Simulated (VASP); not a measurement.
Given:

```
CELL_PARAMETERS angstrom
      1.79000    -3.10037     0.00000
      1.79000     3.10037     0.00000
      0.00000     0.00000     5.62000
ATOMIC_POSITIONS crystal
  Ho 0.35879 0.70825 0.25000
  Ho 0.66667 0.33333 0.75000
```

All values below come from PBE GGA, VASP's PBE PAW potentials (set 64) (plane waves; VASP). Numerical set-up: 400 eV cut-off, 9×9×5 Γ-centred mesh, first-order Methfessel-Paxton smearing of 0.10 eV, potentials Ho_3.

The 4f electrons are frozen in the core of the lanthanide potential, so 4f levels, which can set the real gap, and their magnetism are missing.

Question: The ions are relaxed. Give the cell that the relaxation ends in.

Answer: 
```
CELL_PARAMETERS angstrom
      1.79000    -3.10037     0.00000
      1.79000     3.10037     0.00000
      0.00000     0.00000     5.62000
ATOMIC_POSITIONS crystal
  Ho 0.34635 0.68719 0.25000
  Ho 0.67910 0.35439 0.75000
```
Space group P6_3/mmc (194), at a tolerance of 0.03 Å.

Question: How much energy does the relaxation gain?

Answer: The energy (σ→0) changes by -7.1 meV/atom, in 5 ionic steps.

The compound is Ho in the hcp structure. In the starting cell atoms are displaced from their ideal sites. This run relaxes the ions in a fixed cell. Symmetry was kept, so distortions that lower it aren't found.
